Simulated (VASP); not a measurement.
Method: rev-vdW-DF2, VASP's PBE PAW potentials (set 64) (plane waves; VASP).

The input files of a VASP run:

INCAR:
```
! general
SYSTEM    =  Cu3Au
PREC      =  Accurate
ENCUT     =  520
LREAL     =  .FALSE.   ! projection in real space or not
LASPH     =  .TRUE.
ICHARG    =  11

! electronic loop
EDIFF     =  1E-7
NELM      =  100   ! most electronic steps
ALGO      =  Normal
LMAXMIX   =  6   ! l cut-off of mixed one-centre charges

! smearing
ISMEAR    =  0   ! Gaussian
SIGMA     =  0.05

! functional
GGA       =  MK
LUSE_VDW  =  .TRUE.
AGGAC     =  0.0
PARAM1    =  0.1234568
PARAM2    =  0.7114
ZAB_VDW   =  -1.8867

! output
LWAVE     =  .FALSE.
LCHARG    =  .FALSE.
LORBIT    =  11
```

File KPOINTS:
```
k-points along high-symmetry lines
15
Line-mode
Reciprocal
  0.000000   0.000000   0.000000 ! GAMMA
  0.000000   0.500000   0.000000 ! X

  0.000000   0.500000   0.000000 ! X
  0.500000   0.500000   0.000000 ! M

  0.500000   0.500000   0.000000 ! M
  0.000000   0.000000   0.000000 ! GAMMA

  0.000000   0.000000   0.000000 ! GAMMA
  0.500000   0.500000   0.500000 ! R

  0.500000   0.500000   0.500000 ! R
  0.000000   0.500000   0.000000 ! X

  0.500000   0.500000   0.500000 ! R
  0.500000   0.500000   0.000000 ! M
```

### POSCAR
```
Cu3Au
1
    3.7525907868    -0.0000000000     0.0000000000
    0.0000000000     3.7525907868     0.0000000000
   -0.0000000000     0.0000000000     3.7525907868
Cu Au
3 1
Direct
  0.0000000000   0.5000000000   0.5000000000
  0.5000000000   0.0000000000   0.5000000000
  0.5000000000   0.5000000000   0.0000000000
  0.0000000000   0.0000000000   0.0000000000
```

POTCAR, in this order: Cu Au (PBE.64 set). Program: vasp_std. Read from the step before: CHGCAR.

What VASP printed:

OUTCAR:
```
 ion  position               nearest neighbor table
   1  0.000  0.500  0.500-   2 2.65   3 2.65   4 2.65   3 2.65   4 2.65   2 2.65   4 2.65   4 2.65
                             2 2.65   3 2.65   3 2.65   2 2.65
   2  0.500  0.000  0.500-   1 2.65   3 2.65   4 2.65   3 2.65   4 2.65   1 2.65   3 2.65   3 2.65
                             1 2.65   4 2.65   4 2.65   1 2.65
   3  0.500  0.500  0.000-   1 2.65   2 2.65   4 2.65   1 2.65   2 2.65   2 2.65   4 2.65   2 2.65
                             1 2.65   4 2.65   1 2.65   4 2.65
   4  0.000  0.000  0.000-   1 2.65   2 2.65   3 2.65   1 2.65   2 2.65   1 2.65   3 2.65   1 2.65
                             2 2.65   3 2.65   2 2.65   3 2.65
  LATTYP: Found a simple cubic cell.
 ALAT       =     3.7525907868
 Subroutine PRICEL returns:
 Original cell was already a primitive cell.
 Subroutine GETGRP returns: Found 48 space group operations
The static configuration has the point symmetry O_h .
The dynamic configuration has the point symmetry O_h .
 Subroutine INISYM returns: Found 48 space group operations
   k-points           NKPTS =     90   k-points in BZ     NKDIM =     90   number of bands    NBANDS=     26
   number of dos      NEDOS =    301   number of ions     NIONS =      4
   total plane-waves  NPLWV =  21952
   dimension x,y,z NGX =    28 NGY =   28 NGZ =   28
   dimension x,y,z NGXF=    56 NGYF=   56 NGZF=   56
   ions per type =               3   1
   PREC   = accura    normal or accurate (medium, high low for compatibility)
   ISTART =      0    job   : 0-new  1-cont  2-samecut
...
```

### OSZICAR
```
       N       E                     dE             d eps       ncg     rms          rms(c)
DAV:   1     0.364712350440E+03    0.36471E+03   -0.21184E+04  4848   0.280E+03
DAV:   2     0.302866076998E+02   -0.33443E+03   -0.32460E+03  4724   0.447E+02
DAV:   3    -0.210146967745E+01   -0.32388E+02   -0.31090E+02  5570   0.176E+02
DAV:   4    -0.297243834287E+01   -0.87097E+00   -0.86808E+00  6024   0.317E+01
DAV:   5    -0.298694049048E+01   -0.14502E-01   -0.14498E-01  6610   0.323E+00
DAV:   6    -0.298736993133E+01   -0.42944E-03   -0.42942E-03  6788   0.471E-01
DAV:   7    -0.298737691371E+01   -0.69824E-05   -0.69812E-05  6672   0.601E-02
DAV:   8    -0.298737702195E+01   -0.10824E-06   -0.10868E-06  4624   0.771E-03
DAV:   9    -0.298737702462E+01   -0.26694E-08   -0.21548E-08  2974   0.160E-03
   1 F= -.29873770E+01 E0= -.29856050E+01  d E =-.354408E-02
```

OUTCAR:
```
 val. band max:        7.6548790695   @ k =   0.3929   0.3929   0.0000

 cond. band min:       7.6736801638   @ k =   0.4286   0.5000   0.4286



 k-point     1 :       0.0000    0.0000    0.0000
  band No.  band energies     occupation
      1      -1.5113      2.00000
      2       1.7219      2.00000
      3       1.7219      2.00000
      4       2.5288      2.00000
      5       2.5288      2.00000
      6       2.5288      2.00000
      7       3.5337      2.00000
      8       4.9510      2.00000
      9       4.9510      2.00000
     10       4.9510      2.00000
     11       5.7977      2.00000
     12       5.7977      2.00000
     13       6.3808      2.00000
     14       6.4203      2.00000
     15       6.4203      2.00000
     16       6.5276      2.00000
     17       6.5276      2.00000
     18       6.5276      2.00000
     19       6.6707      2.00000
     20       6.6707      2.00000
     21       6.6707      2.00000
     22       9.3856      0.00000
     23       9.3856      0.00000
     24       9.3856      0.00000
     25      14.0216      0.00000
     26      15.5487      0.00000

 k-point     2 :       0.0000    0.0357    0.0000
  band No.  band energies     occupation
      1      -1.4959      2.00000
      2       1.7278      2.00000
      3       1.7295      2.00000
      4       2.5319      2.00000
      5       2.5325      2.00000
      6       2.5325      2.00000
      7       3.5375      2.00000
      8       4.9469      2.00000
      9       4.9540      2.00000
     10       4.9540      2.00000
     11       5.7925      2.00000
     12       5.7995      2.00000
     13       6.3770      2.00000
     14       6.4138      2.00000
     15       6.4163      2.00000
     16       6.5111      2.00000
     17       6.5111      2.00000
     18       6.5276      2.00000
     19       6.6446      2.00000
     20       6.6446      2.00000
     21       6.6707      2.00000
     22       9.2828      0.00000
     23       9.4356      0.00000
...
```

The density is held fixed in this step, so its total energy and stress have no physical meaning. Unless said otherwise, spin-orbit coupling is left out, though it shifts the bands of the heavy elements here.

The compound is Cu3Au in the L1_2 structure. It was relaxed first.
